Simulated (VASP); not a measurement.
# SnF (R3m) in VASP: reference runs

Aim: a first look at SnF with PBE, on the cell as given and on a disturbed one.

All numbers are computed with VASP 6.6.1; they aren't measurements. Logs are shortened: lines on timing, memory, paths and dates and some standing lists are left out, and cuts for length are marked.

**1. The crystal as given**

Symmetry: R3m, No. 160, trigonal system. The conventional cell has a = 3.308 Å, b = 3.308 Å, c = 12.973 Å, α = 90.00°, β = 90.00°, γ = 120.00°. Around Sn (site symmetry 3m) lie 1 F at 2.11 Å. F (site symmetry 3m) is surrounded by 1 Sn at 2.11 Å.

The cell was built by a generator and needn't be a form met in nature.

**2. Single point, PBE**

INCAR

```
  PREC = Accurate
  ENCUT = 520
  EDIFF = 1E-7
  ISMEAR = -1
  SIGMA = 0.05
  LREAL = F
  LASPH = T
  NELM = 100
  ALGO = Normal
  ISIF = 2
  LWAVE = F
  LCHARG = F
  GGA = PE
  NBANDS = 18
```

KPOINTS

```
Automatic mesh
0
Gamma
  9 9 9
```

POSCAR

```
SnF
1.0
    1.6539600000      0.9549200000      4.3243000000
   -1.6539600000      0.9549200000      4.3243000000
    0.0000000000     -1.9098300000      4.3243000000
Sn F
1 1
Direct
    0.9569200000      0.9569200000      0.9569200000
    0.7943200000      0.7943200000      0.7943200000
```

Potentials or basis: VASP PAW PBE potentials, release 64 (Sn_d, F).

Command:

```bash
$ cat potpaw_PBE.64/Sn_d/POTCAR potpaw_PBE.64/F/POTCAR > POTCAR
$ mpirun -np 1 vasp_std > vasp.out
```

OUTCAR:

```text
PREC = Accurate
   ENCUT = 520
   EDIFF = 1E-7
   ISMEAR = -1
   LREAL = F
   LASPH = T
   NELM = 100
   ISIF = 2
   GGA = PE

 ion  position               nearest neighbor table
   1  0.957  0.957  0.957-   2 2.11
   2  0.794  0.794  0.794-   1 2.11

  LATTYP: Found a trigonal (rhomboedric) cell.
 ALAT       =     4.7272641536
 COS(alpha) =     0.7551715081

  Lattice vectors:

 A1 = (   1.6539600000,   0.9549200000,   4.3243000000)
 A2 = (  -1.6539600000,   0.9549200000,   4.3243000000)
 A3 = (   0.0000000000,  -1.9098300000,   4.3243000000)

Analysis of symmetry for initial positions (statically):
=====================================================================
 Subroutine PRICEL returns:
 Original cell was already a primitive cell.

 Routine SETGRP: Setting up the symmetry group for a
 trigonal (rhombohedral) supercell.

 Subroutine GETGRP returns: Found  6 space group operations
 (whereof  6 operations were pure point group operations)
 out of a pool of 12 trial point group operations.

The static configuration has the point symmetry C_3v.

Analysis of symmetry for dynamics (positions and initial velocities):
=====================================================================
 Subroutine PRICEL returns:
 Original cell was already a primitive cell.

 Routine SETGRP: Setting up the symmetry group for a
 trigonal (rhombohedral) supercell.

 Subroutine GETGRP returns: Found  6 space group operations
 (whereof  6 operations were pure point group operations)
 out of a pool of 12 trial point group operations.

The dynamic configuration has the point symmetry C_3v.

 Subroutine INISYM returns: Found  6 space group operations
 (whereof  6 operations are pure point group operations),
 and found     1 'primitive' translations

----------------------------------------------------------------------------------------

                                     Primitive cell

  volume of cell :      40.9786

  direct lattice vectors                    reciprocal lattice vectors
     1.653960000  0.954920000  4.324300000     0.302304772  0.174535300  0.077083632
    -1.653960000  0.954920000  4.324300000    -0.302304772  0.174535300  0.077083632
     0.000000000 -1.909830000  4.324300000     0.000000000 -0.349070600  0.077084036

  length of vectors
     4.727264154  4.727264154  4.727263597     0.357480954  0.357480954  0.357480394
[... 77 lines left out ...]
   LSORBIT =      F    spin-orbit coupling
   LASPH  =      T    aspherical Exc in radial PAW
   ENCUT  =  520.0 eV  38.22 Ry    6.18 a.u.   8.79  8.79  8.79*2*pi/ulx,y,z
   NELM   =    100;   NELMIN=  2; NELMDL= -5     # of ELM steps
   EDIFF  = 0.1E-06   stopping-criterion for ELM
   LREAL  =      F    real-space projection
   EDIFFG = 0.1E-05   stopping-criterion for IOM
   NSW    =      0    number of steps for IOM
   IBRION =     -1    ionic relax: 0-MD 1-quasi-New 2-CG
   NFREE  =      0    steps in history (QN), initial steepest desc. (CG)
   ISIF   =      2    stress and relaxation
   ISYM   =      2    0-nonsym 1-usesym 2-fastsym
   POTIM  = 0.5000    time-step for ionic-motion
   TEBEG  =    0.0;   TEEND  =   0.0 temperature during run
   PSTRESS=    0.0 pullay stress
   NELECT =      21.0000    total number of electrons
   NUPDOWN=      -1.0000    fix difference up-down
   EMIN   =  10.00;   EMAX   =-10.00  energy-range for DOS
   EFERMI =   0.00;   METHOD = LEGACY
   ISMEAR =    -1;   SIGMA  =   0.05  broadening in eV -4-tet -1-fermi 0-gaus
   EFERMI_NEDOS =   21; number of points for ismear=-14 and -15
   IALGO  =     38    algorithm
   IMIX   =      4    mixing-type and parameters
     AMIX     =   0.40;   BMIX     =  1.00
     AMIX_MAG =   1.60;   BMIX_MAG =  1.00
  volume/ion in A,a.u.               =      20.49       138.27
  Fermi-wavevector in a.u.,A,eV,Ry     =   1.310073  2.475679 23.351552  1.716291
  Thomas-Fermi vector in A             =   2.440628
   LORBIT       =      0    0 simple, 1 ext, 2 COOP (PROOUT), +10 PAW based schemes
   GGA     = PE    functional components
   LHFCALC =     F    Hartree Fock is set to
   AEXX    =    0.0000 exact exchange contribution
   IVDW    =     0    specifies the selected vdW correction
   LEPSILON=     F    determine dielectric tensor
   LRPA    =     F    only Hartree local field effects (RPA)
 non-spin polarized calculation
  energy-cutoff  :      520.00
  volume of cell :       40.98
 maximum number of plane-waves:      1115
   NGX = 17   NGY = 17   NGZ = 17

 number of electron      21.0000002 magnetization

 Free energy of the ion-electron system (eV)
  ---------------------------------------------------
  ext. energy  EPLUGINS =         0.00000000
  ---------------------------------------------------
  free energy    TOTEN  =        -8.64179593 eV

  energy without entropy =       -8.64006828  energy(sigma->0) =       -8.64093210

 E-fermi :   5.1005     XC(G=0):  -9.4873

 val. band max:        4.5393446481   @ k =  -0.2222   0.4444   0.1111
 cond. band min:       5.1292505411   @ k =  -0.2222  -0.2222   0.1111
 fundamental gap:      0.5899058931
 Fermi energy:         5.1004763547

 k-point     1 :       0.0000    0.0000    0.0000
  band No.  band energies     occupation
      1     -18.5105      2.00000
      2     -16.6619      2.00000
      3     -16.6619      2.00000
      4     -16.5747      2.00000
      5     -16.5747      2.00000
      6     -16.4187      2.00000
[... 481 lines left out ...]
      5     -16.5031      2.00000
      6     -16.3365      2.00000
[... 10 lines left out ...]
     17      20.4157      0.00000
     18      20.4919      0.00000

 [... further k-points ...]

------------------------ aborting loop because EDIFF is reached ----------------------------------------

  FORCE on cell =-STRESS in cart. coord.  units (eV):
  Direction    XX          YY          ZZ          XY          YZ          ZX
  --------------------------------------------------------------------------------------
  -------------------------------------------------------------------------------------
  Total       -0.1848365     -0.1848375      0.1079267     -0.0000000      0.0000001      0.0000000
  in kB       -7.2267142     -7.2267508      4.2197018     -0.0000000      0.0000033      0.0000000
  external PRESSURE =      -3.4112544 kB  Pullay stress =       0.0000000 kB

 VOLUME and BASIS-vectors are now :
 -----------------------------------------------------------------------------
  energy-cutoff  :      520.00
  volume of cell :       40.98
      direct lattice vectors                 reciprocal lattice vectors
     1.653960000  0.954920000  4.324300000     0.302304772  0.174535300  0.077083632
    -1.653960000  0.954920000  4.324300000    -0.302304772  0.174535300  0.077083632
     0.000000000 -1.909830000  4.324300000     0.000000000 -0.349070600  0.077084036

 POSITION                                       TOTAL-FORCE (eV/Angst)
 -----------------------------------------------------------------------------------
      0.00000      0.00001     12.41403         0.000000      0.000000      0.054834
      0.00000      0.00001     10.30463         0.000000     -0.000000     -0.054834
 -----------------------------------------------------------------------------------
    total drift:                                0.000000     -0.000002     -0.000041

  FREE ENERGIE OF THE ION-ELECTRON SYSTEM (eV)
  ---------------------------------------------------
  free  energy   TOTEN  =        -8.6417959293 eV

  energy  without entropy=       -8.6400682786  energy(sigma->0) =       -8.64093210
```

stdout:

```text
POSCAR found type information on POSCAR SnF
 POSCAR found :  2 types and       2 ions
 scaLAPACK will be used
 LDA part: xc-table for (Slater+PW92), standard interpolation
 POSCAR, INCAR and KPOINTS ok, starting setup
 FFT: planning ... GRIDC
 FFT: planning ... GRID_SOFT
 FFT: planning ... GRID
 WAVECAR not read
 entering main loop
```

Run time: 76 s. Hardware: 1 thread of Intel Xeon Platinum 8488C (Sapphire Rapids), shared host; peak memory 0.22 GiB.

What came out:

* Free energy: -8.6418 eV
* Pressure: -0.3 GPa
* Largest force: 0.055 eV/Å
* Band gap on the k mesh: none (metal or under the smearing width)

Forces on the atoms (eV/Å):
```
Sn   0.000  0.000  0.055
F    0.000  0.000 -0.055
```

Stress tensor (GPa, compression positive):
```
-0.72  0.00  0.00
 0.00 -0.72  0.00
 0.00  0.00  0.42
```

Levels at points of the mesh, in eV from the Fermi level:
```tsv
k point	band 6	band 7	band 8	band 9	band 10	band 11	band 12	band 13	band 14	band 15
(0.00, 0.00, 0.00)	-21.52	-8.87	-6.22	-3.99	-3.99	3.28	6.96	7.72	7.72	12.05
```

Caveat: an odd number of electrons without spin polarisation forces a metal; a magnetic or distorted state may lie lower.

**3. Single point, PBE (atoms moved at random, drawn with an rms of 0.05 Å)**

INCAR

```
SYSTEM = SnF
  PREC = Accurate
  ENCUT = 520
  EDIFF = 1E-7
  ISMEAR = -1
  SIGMA = 0.05
  LREAL = .False.
  LASPH = .True.
  NELM = 60
  ALGO = Normal
  ISIF = 2
  LWAVE = .False.
  LCHARG = .False.
  GGA = PE
  NBANDS = 18
```

KPOINTS

```
regular mesh
0
Gamma
  9 9 9
  0 0 0
```

POSCAR

```
SnF
1.0
    1.6539600000      0.9549200000      4.3243000000
   -1.6539600000      0.9549200000      4.3243000000
    0.0000000000     -1.9098300000      4.3243000000
Sn F
1 1
Direct
    0.9674130000      0.9579870000      0.9384100000
    0.7801310000      0.8011460000      0.7907480000
```

Potentials or basis: VASP PAW PBE potentials, release 64 (Sn_d, F).

Command:

```bash
$ cat potpaw_PBE.64/Sn_d/POTCAR potpaw_PBE.64/F/POTCAR > POTCAR
$ mpirun -np 1 vasp_std > vasp.out
```

OUTCAR:

```text
SYSTEM = SnF
   PREC = Accurate
   ENCUT = 520
   EDIFF = 1E-7
   ISMEAR = -1
   LREAL = .False.
   LASPH = .True.
   NELM = 60
   ISIF = 2
   GGA = PE

 ion  position               nearest neighbor table
   1  0.967  0.958  0.938-   2 2.13
   2  0.780  0.801  0.791-   1 2.13

  LATTYP: Found a trigonal (rhomboedric) cell.
 ALAT       =     4.7272641536
 COS(alpha) =     0.7551715081

  Lattice vectors:

 A1 = (   1.6539600000,   0.9549200000,   4.3243000000)
 A2 = (  -1.6539600000,   0.9549200000,   4.3243000000)
 A3 = (   0.0000000000,  -1.9098300000,   4.3243000000)

Analysis of symmetry for initial positions (statically):
=====================================================================
 Subroutine PRICEL returns:
 Original cell was already a primitive cell.

 Routine SETGRP: Setting up the symmetry group for a
 trigonal (rhombohedral) supercell.

 Subroutine GETGRP returns: Found  1 space group operations
 (whereof  1 operations were pure point group operations)
 out of a pool of 12 trial point group operations.

The static configuration has the point symmetry C_1 .

Analysis of symmetry for dynamics (positions and initial velocities):
=====================================================================
 Subroutine PRICEL returns:
 Original cell was already a primitive cell.

 Routine SETGRP: Setting up the symmetry group for a
 trigonal (rhombohedral) supercell.

 Subroutine GETGRP returns: Found  1 space group operations
 (whereof  1 operations were pure point group operations)
 out of a pool of 12 trial point group operations.

The dynamic configuration has the point symmetry C_1 .

 Subroutine INISYM returns: Found  1 space group operations
 (whereof  1 operations are pure point group operations),
 and found     1 'primitive' translations

[... 109 lines left out ...]
   ISMEAR =    -1;   SIGMA  =   0.05  broadening in eV -4-tet -1-fermi 0-gaus
   EFERMI_NEDOS =   21; number of points for ismear=-14 and -15
   IALGO  =     38    algorithm
   IMIX   =      4    mixing-type and parameters
     AMIX     =   0.40;   BMIX     =  1.00
     AMIX_MAG =   1.60;   BMIX_MAG =  1.00
  volume/ion in A,a.u.               =      20.49       138.27
  Fermi-wavevector in a.u.,A,eV,Ry     =   1.310073  2.475679 23.351552  1.716291
  Thomas-Fermi vector in A             =   2.440628
   LORBIT       =      0    0 simple, 1 ext, 2 COOP (PROOUT), +10 PAW based schemes
   GGA     = PE    functional components
   LHFCALC =     F    Hartree Fock is set to
   AEXX    =    0.0000 exact exchange contribution
   IVDW    =     0    specifies the selected vdW correction
   LEPSILON=     F    determine dielectric tensor
   LRPA    =     F    only Hartree local field effects (RPA)
 non-spin polarized calculation
  energy-cutoff  :      520.00
  volume of cell :       40.98
 maximum number of plane-waves:      1115
   NGX = 17   NGY = 17   NGZ = 17

 number of electron      21.0000001 magnetization

 Free energy of the ion-electron system (eV)
  ---------------------------------------------------
  ext. energy  EPLUGINS =         0.00000000
  ---------------------------------------------------
  free energy    TOTEN  =        -8.64116396 eV

  energy without entropy =       -8.63942202  energy(sigma->0) =       -8.64029299

 E-fermi :   5.0920     XC(G=0):  -9.4908

 val. band max:        4.5679222413   @ k =   0.1111  -0.2222   0.4444
 cond. band min:       5.1220666337   @ k =   0.2222  -0.1111   0.2222
 fundamental gap:      0.5541443924
 Fermi energy:         5.0919953073

 k-point     1 :       0.0000    0.0000    0.0000
  band No.  band energies     occupation
      1     -18.4490      2.00000
      2     -16.6736      2.00000
      3     -16.6735      2.00000
      4     -16.5910      2.00000
      5     -16.5893      2.00000
      6     -16.4457      2.00000
[... 481 lines left out ...]
      5     -16.5835      2.00000
      6     -16.3790      2.00000
[... 10 lines left out ...]
     17      18.2451      0.00000
     18      20.4026      0.00000

 [... further k-points ...]

------------------------ aborting loop because EDIFF is reached ----------------------------------------

  FORCE on cell =-STRESS in cart. coord.  units (eV):
  Direction    XX          YY          ZZ          XY          YZ          ZX
  --------------------------------------------------------------------------------------
  -------------------------------------------------------------------------------------
  Total       -0.2042427     -0.2073613     -0.1690066      0.0014821     -0.0381621     -0.0414187
  in kB       -7.9854542     -8.1073831     -6.6077955      0.0579457     -1.4920564     -1.6193826
  external PRESSURE =      -7.5668776 kB  Pullay stress =       0.0000000 kB

 VOLUME and BASIS-vectors are now :
 -----------------------------------------------------------------------------
  energy-cutoff  :      520.00
  volume of cell :       40.98
      direct lattice vectors                 reciprocal lattice vectors
     1.653960000  0.954920000  4.324300000     0.302304772  0.174535300  0.077083632
    -1.653960000  0.954920000  4.324300000    -0.302304772  0.174535300  0.077083632
     0.000000000 -1.909830000  4.324300000     0.000000000 -0.349070600  0.077084036

 POSITION                                       TOTAL-FORCE (eV/Angst)
 -----------------------------------------------------------------------------------
      0.01559      0.04640     12.38397        -0.015877     -0.014373     -0.042765
     -0.03476     -0.00020     10.25735         0.015877      0.014373      0.042765
 -----------------------------------------------------------------------------------
    total drift:                                0.000025     -0.000089     -0.000790

  FREE ENERGIE OF THE ION-ELECTRON SYSTEM (eV)
  ---------------------------------------------------
  free  energy   TOTEN  =        -8.6411639595 eV

  energy  without entropy=       -8.6394220161  energy(sigma->0) =       -8.64029299
```

stdout:

```text
POSCAR found type information on POSCAR SnF
 POSCAR found :  2 types and       2 ions
 scaLAPACK will be used
 LDA part: xc-table for (Slater+PW92), standard interpolation
 POSCAR, INCAR and KPOINTS ok, starting setup
 FFT: planning ... GRIDC
 FFT: planning ... GRID_SOFT
 FFT: planning ... GRID
 WAVECAR not read
 entering main loop
```

It took 3.5 min on 1 thread of Intel Xeon Platinum 8488C (Sapphire Rapids), shared host; peak memory 0.39 GiB.

What came out:

- Free energy: -8.6412 eV
- Pressure: -0.8 GPa
- Largest force: 0.048 eV/Å
- Band gap on the k mesh: none (metal or under the smearing width)

Forces in eV/Å, atoms in the order of the input:
```
Sn  -0.016 -0.014 -0.043
F    0.016  0.014  0.043
```

Caveat: an odd number of electrons without spin polarisation forces a metal; a magnetic or distorted state may lie lower.
